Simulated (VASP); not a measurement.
# BeTl with RPBE: from relaxation to properties, part 3 of 4

Aim: relax BeTl, then compute properties on the relaxed cell. The cell is invented: it takes the structure of a Materials Project entry for TlHg (space group 166 there), with some of its atoms replaced by other elements, volume scaled by an estimate. It may not be a known or stable phase. Left out of this account: 1 further run (elastic: elastic constants of a metal on too coarse a mesh). The atoms of the start are displaced at random from the sites of a R-3m cell.

VASP 6.6.1; RPBE; plane waves and PAW (Tl_d, Be); invented cell.

Still holding for the runs below: This run has no spin polarisation. Its electron count is odd, so without a moment it is a metal by construction.

So far. Step 3 (Second relaxation): It ends with forces that vanish by symmetry and a pressure of -0.01 GPa. Step 4 (Density, ELF and potential (RPBE)): In this run the pressure is -0.08 GPa, small enough to go on. The relaxed cell has a = 3.431, c = 11.484 Å (conventional setting).

## 5. Band structure (RPBE)

Levels along the symmetry lines show where the bands peak and cross; KPOINTS_OPT computes them in the converged potential.

INCAR

```
SYSTEM = BeTl
PREC = Accurate
ENCUT = 400
EDIFF = 1E-06
NELM = 100
ISMEAR = -1
SIGMA = 0.05
LREAL = .FALSE.
ALGO = Normal
GGA = RP
LORBIT = 11
LWAVE = .FALSE.
LCHARG = .FALSE.
```

POSCAR

```
BeTl
1.0
    1.7155791945      0.9904901065      3.8279336988
   -1.7155791945      0.9904901065      3.8279336988
    0.0000000000     -1.9809802129      3.8279336988
Tl Be
1 1
Direct
    0.0000000000      0.0000000000      0.0000000000
    0.5000000000      0.5000000000      0.5000000000
```

KPOINTS

```
Automatic mesh
0
Gamma
9 9 9
0 0 0
```

KPOINTS_OPT

```
Line mode
16
Line-mode
Reciprocal
  0.00000000   0.00000000   0.00000000 GAMMA
  0.50000000   0.00000000   0.00000000 L

  0.50000000   0.00000000   0.00000000 L
  0.50000000   0.21130215  -0.21130215 B1

  0.78869785   0.50000000   0.21130215 B
  0.50000000   0.50000000   0.50000000 Z

  0.50000000   0.50000000   0.50000000 Z
  0.00000000   0.00000000   0.00000000 GAMMA

  0.00000000   0.00000000   0.00000000 GAMMA
  0.35565107   0.00000000  -0.35565107 X

  0.64434893   0.35565107   0.00000000 Q
  0.50000000   0.50000000   0.00000000 F

  0.50000000   0.50000000   0.00000000 F
  0.64434893   0.64434893   0.21130215 P1

  0.64434893   0.64434893   0.21130215 P1
  0.50000000   0.50000000   0.50000000 Z

  0.50000000   0.00000000   0.00000000 L
  0.78869785   0.35565107   0.35565107 P
```

Potentials, in the order of the species: Tl_d and Be (PBE family, release 64).

Launch:

```console
$ mpirun -np 1 vasp_std
```

The log of the run:

```text
[... set-up lines as in an earlier step ...]
 entering main loop
       N       E                     dE             d eps       ncg     rms          rms(c)
[... 11 cycles as in an earlier step ...]
   1 F= -.37779956E+01 E0= -.37737249E+01  d E =-.854140E-02
 Start KPOINTS_OPT (optional k-point list driver)
k-point batch [1-85\144]
       N       E                     dE             ncg
DAV:   1     0.437579217112E+02   -0.26776E+05     2078
DAV:   2    -0.369105515086E+04   -0.37348E+04     2089
DAV:   3    -0.374125738372E+04   -0.50202E+02     2293
DAV:   4    -0.374168322821E+04   -0.42584E+00     2163
DAV:   5    -0.374169198116E+04   -0.87530E-02     2298
DAV:   6    -0.374169219762E+04   -0.21646E-03     2213
DAV:   7    -0.374169220470E+04   -0.70788E-05     1871
DAV:   8    -0.374169220504E+04   -0.34053E-06     1426
k-point batch [86-144\144]
       N       E                     dE             ncg
DAV:   1     0.638509238357E+04   -0.27404E+05     1450
DAV:   2     0.390980437562E+04   -0.24753E+04     1400
DAV:   3     0.387616853679E+04   -0.33636E+02     1553
DAV:   4     0.387592475430E+04   -0.24378E+00     1500
DAV:   5     0.387592033783E+04   -0.44165E-02     1577
DAV:   6     0.387592019829E+04   -0.13954E-03     1562
DAV:   7     0.387592019575E+04   -0.25413E-05     1177
DAV:   8     0.387592019555E+04   -0.19967E-06     1008
```

It took 22 s on 1 MPI rank of Intel Xeon 6975P-C (Granite Rapids), shared host; peak memory 0.19 GiB.

Parts of OUTCAR (step 5):

```text
   NELECT =      15.0000    total number of electrons

 E-fermi :   6.2387

[... 20 parts as in an earlier step ...]

[... 2 further parts left out ...]
```

Spin-orbit coupling is off here; with elements this heavy it splits and shifts levels by tenths of an eV or more.

The electronic bands at the labelled points (eV, zero at the Fermi level; # counts the bands kept):

| point | #1 | #2 | #3 | #4 |
| --- | --- | --- | --- | --- |
| Γ | -10.14 | -0.48 | 2.91 | 4.91 |
| 0.47 of the way | -9.10 | -0.17 | 1.60 | 4.02 |
| L | -5.93 | -4.27 | 2.46 | 2.53 |
| 0.47 of the way | -5.56 | -3.64 | 1.44 | 1.59 |
| B1 | -4.77 | -2.03 | -1.85 | -1.38 |
| jump to B | -4.77 | -2.03 | -1.85 | -1.38 |
| 0.53 of the way | -7.52 | -4.75 | 1.83 | 2.38 |
| Z | -8.42 | -5.80 | 5.82 | 5.82 |
| 0.53 of the way | -9.61 | -3.23 | 5.23 | 5.23 |
| Γ | -10.14 | -0.48 | 2.91 | 4.91 |
| 0.53 of the way | -8.15 | 0.30 | 0.70 | 3.17 |
| X | -4.78 | -2.31 | -1.96 | 0.09 |
| jump to Q | -4.78 | -2.31 | -1.96 | 0.09 |
| 0.47 of the way | -4.90 | -3.21 | -0.95 | -0.17 |
| F | -5.04 | -3.60 | -1.38 | 1.05 |
| 0.47 of the way | -5.09 | -3.50 | -1.85 | 1.70 |
| P1 | -5.35 | -3.18 | -2.55 | 2.38 |
| 0.47 of the way | -7.54 | -4.78 | 1.23 | 3.71 |
| Z | -8.42 | -5.80 | 5.82 | 5.82 |
| jump to L | -5.93 | -4.27 | 2.46 | 2.53 |
| 0.47 of the way | -5.75 | -3.98 | -0.38 | 3.48 |
| P | -5.35 | -3.18 | -2.55 | 2.38 |

Of the projections kept (Tl, Be), the largest for each band there; the rest of the weight can lie on other orbitals:

| point | #1 | #2 | #3 | #4 |
| --- | --- | --- | --- | --- |
| Γ | Tl 0.80 | Be 0.51 | Tl 0.54 | Be 0.84 |
| L | Tl 0.90 | Tl 0.51 | Tl 0.81 | Be 0.64 |
| B1 | Tl 0.95 | Tl 0.67 | Tl 0.54 | Be 0.61 |
| B | Tl 0.95 | Tl 0.67 | Tl 0.54 | Be 0.61 |
| Z | Tl 0.92 | Be 0.62 | Be 0.89 | Be 0.89 |
| Γ | Tl 0.80 | Be 0.51 | Tl 0.54 | Be 0.84 |

The electronic bands as a text plot (rows in eV, shown from -8.0 to 5.8 only; labels by their first letter):

```
    5.5 |                     ****                         **
    5.0 |*                   *    ****                     *
    4.4 | *  **                       *                   *
    3.8 |  **  *            *          * *               *   **
    3.2 | *                 *       * *** **           ** *    *
    2.7 |* *    ***        *         *  *   *         *         *
    2.1 |   *   *  *       *                         *   *
    1.5 |      *          *              *   *      *
    0.9 |    **     *                     *       **         *
    0.3 |                **             ****  ** *      *
   -0.2 |*****       *               ***   **                 *
   -0.8 |            ** **          *        *  **     *
   -1.4 |     *       **                    *     **           *
   -2.0 |              **                    ***    * *
   -2.5 |            ** *          *          **     *          *
   -3.1 |      *         *        *             **   **         *
   -3.7 |          **                             ***  *       *
   -4.3 |       ***       *                             *    **
   -4.8 |            ***   *     *            *******    *
   -5.4 |          **   *   **  *                    *    **   **
   -6.0 |       ***      *    **             *        *     ***
   -6.6 |                                   *          *
   -7.1 |      *          *                             *
   -7.7 |     *            **              *             *
         Γ       L    B|B      Z     Γ        X|Q  F P     Z|L  P
```

There is no gap at this level.

## 6. Density of states (RPBE)

Here the states are counted by energy and projected on the atoms. The mesh is finer than in the run before.

INCAR: that of step 5 with these lines changed.

```diff
@@ -5,3 +5,3 @@
 NELM = 100
-ISMEAR = -1
+ISMEAR = -5
 SIGMA = 0.05
@@ -13 +13,2 @@
 LCHARG = .FALSE.
+NEDOS = 2001
```

POSCAR is that of step 5.

KPOINTS

```
Automatic mesh
0
Gamma
14 14 14
0 0 0
```

Launch:

```console
$ mpirun -np 1 vasp_std
```

The log of the run:

```text
[... set-up lines as in an earlier step ...]
 entering main loop
       N       E                     dE             d eps       ncg     rms          rms(c)
DAV:   1     0.413227439961E+02    0.41323E+02   -0.64409E+03  7019   0.934E+02
DAV:   2    -0.326478327069E+01   -0.44588E+02   -0.43342E+02  6948   0.199E+02
DAV:   3    -0.386996193594E+01   -0.60518E+00   -0.60023E+00  7679   0.223E+01
DAV:   4    -0.387335532749E+01   -0.33934E-02   -0.34201E-02  7068   0.189E+00
DAV:   5    -0.387340001818E+01   -0.44691E-04   -0.45204E-04  7687   0.222E-01    0.369E+00
DAV:   6    -0.378406319993E+01    0.89337E-01   -0.19890E-01  6906   0.459E+00    0.265E+00
DAV:   7    -0.377640080072E+01    0.76624E-02   -0.43976E-02  7309   0.203E+00    0.119E+00
DAV:   8    -0.377598271175E+01    0.41809E-03   -0.32431E-03  6900   0.553E-01    0.682E-02
DAV:   9    -0.377598186489E+01    0.84686E-06   -0.10577E-04  7617   0.115E-01    0.379E-02
DAV:  10    -0.377598353521E+01   -0.16703E-05   -0.19382E-05  7279   0.418E-02    0.622E-03
DAV:  11    -0.377598333224E+01    0.20297E-06   -0.83008E-07  4413   0.922E-03
   1 F= -.37759833E+01 E0= -.37759833E+01  d E =0.000000E+00
 -----------------------------------------------------------------------------
|                                                                             |
|           W    W    AA    RRRRR   N    N  II  N    N   GGGG   !!!           |
|           W    W   A  A   R    R  NN   N  II  NN   N  G    G  !!!           |
|           W    W  A    A  R    R  N N  N  II  N N  N  G       !!!           |
|           W WW W  AAAAAA  RRRRR   N  N N  II  N  N N  G  GGG   !            |
|           WW  WW  A    A  R   R   N   NN  II  N   NN  G    G                |
|           W    W  A    A  R    R  N    N  II  N    N   GGGG   !!!           |
|                                                                             |
|     Tetrahedron method does not include variations of the Fermi             |
|     occupations, so forces and stress will be inaccurate. We suggest        |
|     using a different smearing scheme ISMEAR = 1 or 2 for metals in         |
|     relaxations.                                                            |
|                                                                             |
 -----------------------------------------------------------------------------
```

Elapsed: 34 s, on 1 MPI rank; peak memory 0.23 GiB.

Parts of OUTCAR (step 6):

```text
   k-points           NKPTS =    288   k-points in BZ     NKDIM =    288   number of bands    NBANDS=     11

   NELECT =      15.0000    total number of electrons

 E-fermi :   6.2355

 k-point     1 :       0.0000    0.0000    0.0000
  band No.  band energies     occupation
    ...
      3      -5.3709      2.00000
      4      -5.1124      2.00000
      5      -5.1124      2.00000
      6      -3.9014      2.00000
      7       5.7616      2.00000
      8       9.1548      0.00000
      9      11.1466      0.00000
     10      11.1466      0.00000
     11      16.0031      0.00000

  Total       -0.1556374     -0.1556374      0.2225172      0.0000000      0.0000000      0.0000000
  in kB       -6.3892222     -6.3892222      9.1347707      0.0000000      0.0000000      0.0000000
  external PRESSURE =      -1.2145579 kB  Pullay stress =       0.0000000 kB

 POSITION                                       TOTAL-FORCE (eV/Angst)
 -----------------------------------------------------------------------------------
      0.00000      0.00000      0.00000        -0.000000      0.000000      0.000000
      0.00000      0.00000      5.74190         0.000000     -0.000000     -0.000000
 -----------------------------------------------------------------------------------
    total drift:                                0.000000      0.000000     -0.000000

  FREE ENERGIE OF THE ION-ELECTRON SYSTEM (eV)
  ---------------------------------------------------
  free  energy   TOTEN  =        -3.7759833322 eV

  energy  without entropy=       -3.7759833322  energy(sigma->0) =       -3.77598333

[... 6 parts as in an earlier step ...]

[... 10 further parts left out ...]
```

With tetrahedra the forces and stress of a metal are not exact derivatives of the energy.

This step gave:

```yaml
irreducible_k_points: 288
free_energy_toten: -3.776 eV
fermi_energy: 6.236 eV
pressure: -0.1215 GPa
dos_at_the_fermi_level: 0.8104 states/eV/cell
```

The density of states has structure finer than the step of the table below, so its rows give means over 0.5 eV, whole bins alone (the curve runs from -12.0 to 3.58 eV). Peaks (eV: height): total -11.69: 19.9, -11.60: 29.7, -11.48: 17.9, -11.40: 21.6; Tl d -11.69: 18.6, -11.60: 27.9, -11.48: 17.1, -11.40: 20.7.

States under -12.0 eV and over 3.6 eV are left out. Density of states against energy, zero at the Fermi level; means over each step; values in states/eV/cell:

| energy (eV) | total | Tl d |
| --- | --- | --- |
| -11.5 | 15.9 | 15.1 |
| -11.0 | 2.23 | 2.16 |
| -10.5 | 0 | 0 |
| -10.0 | 0.0758 | 5.4e-4 |
| -9.5 | 0.200 | 0.00234 |
| -9.0 | 0.277 | 0.00493 |
| -8.5 | 0.367 | 0.00909 |
| -8.0 | 0.402 | 0.0102 |
| -7.5 | 0.404 | 0.0104 |
| -7.0 | 0.414 | 0.0116 |
| -6.5 | 0.443 | 0.0137 |
| -6.0 | 0.545 | 0.0191 |
| -5.5 | 0.584 | 0.0176 |
| -5.0 | 0.437 | 0.0106 |
| -4.5 | 0.136 | 0.00349 |
| -4.0 | 0.244 | 0.00592 |
| -3.5 | 0.455 | 0.0106 |
| -3.0 | 0.771 | 0.0181 |
| -2.5 | 0.823 | 0.0204 |
| -2.0 | 0.627 | 0.0158 |
| -1.5 | 0.769 | 0.0214 |
| -1.0 | 0.795 | 0.0239 |
| -0.5 | 0.828 | 0.0268 |
| 0.0 | 0.808 | 0.0291 |
| 0.5 | 0.710 | 0.0295 |
| 1.0 | 0.726 | 0.0333 |
| 1.5 | 0.752 | 0.0352 |
| 2.0 | 0.898 | 0.0450 |
| 2.5 | 0.978 | 0.0550 |
| 3.0 | 1.15 | 0.0690 |

The finer mesh and the other smearing move the Fermi level by -0.00 eV from the 9×9×9 run, a small shift, which tests the Fermi level alone.

## 7. Core-level energies (RPBE)

ICORELEVEL = 1 prints the core eigenvalues in the potential of the ground state.

INCAR: that of step 6 with these lines changed.

```diff
@@ -5,3 +5,3 @@
 NELM = 100
-ISMEAR = -5
+ISMEAR = -1
 SIGMA = 0.05
@@ -13,2 +13,2 @@
 LCHARG = .FALSE.
-NEDOS = 2001
+ICORELEVEL = 1
```

POSCAR is that of step 6.

KPOINTS

```
Automatic mesh
0
Gamma
9 9 9
0 0 0
```

Launch:

```console
$ mpirun -np 1 vasp_std
```

The log of the run:

```text
[... set-up lines as in an earlier step ...]
 entering main loop
       N       E                     dE             d eps       ncg     rms          rms(c)
[... 11 cycles as in an earlier step ...]
   1 F= -.37779956E+01 E0= -.37737249E+01  d E =-.854140E-02
```

The job ended after 11 s (1 MPI rank; peak memory 0.17 GiB).

OUTCAR, selected parts (step 7):

```text
   NELECT =      15.0000    total number of electrons

 the core state eigenenergies are
   1-  1s -85584.1910  2s -15227.1062  2p -13090.8022  3s  -3626.8839  3p  -3012.3369
       3d  -2376.9842  4s   -801.6084  4p   -600.2434  4d   -364.5854  4f   -103.8079
       5s   -120.6814  5p    -65.7794
   2-  1s    -95.7885

 E-fermi :   6.2387

[... 19 parts as in an earlier step ...]

[... 2 further parts left out ...]
```

These are scalar-relativistic Kohn-Sham levels of the ground state, with no core hole, so they are not binding energies.

Numbers from this step:

```
irreducible k-points : 85
free energy (TOTEN)  : -3.778 eV
Fermi energy         : 6.239 eV
pressure             : -0.07781 GPa
```

Kohn-Sham core levels. Core levels, by row:

| atom | shell | level below the Fermi level (eV) |
| --- | --- | --- |
| Tl1 | 1s | 85590 |
| Tl1 | 2s | 15233 |
| Tl1 | 2p | 13097 |
| Tl1 | 3s | 3633 |
| Tl1 | 3p | 3019 |
| Tl1 | 3d | 2383 |
| Tl1 | 4s | 807.8 |
| Tl1 | 4p | 606.5 |
| Tl1 | 4d | 370.8 |
| Tl1 | 4f | 110 |
| Tl1 | 5s | 126.9 |
| Tl1 | 5p | 72.02 |
| Be2 | 1s | 102 |

(Part 3 of 4 ends here.)

[Lines on the potential files, build, host, timing and source positions are cut from VASP's logs without a mark.]

[Logs are printed without paths, hosts, clocks, repeated set-up lines and the standing remarks that a program may print on its own settings, such as how far it seeks lower states.]

[Hosts, paths, dates, database ids (printed as entryN), source tags and the programs' standing remarks are cut or masked in the printed files.]

[A measured line is paired with the nearest computed mode of its activity, which favours agreement.]

[In band tables of VASP the shares of atoms and orbitals are scaled to a sum of 1 inside the atoms' spheres.]
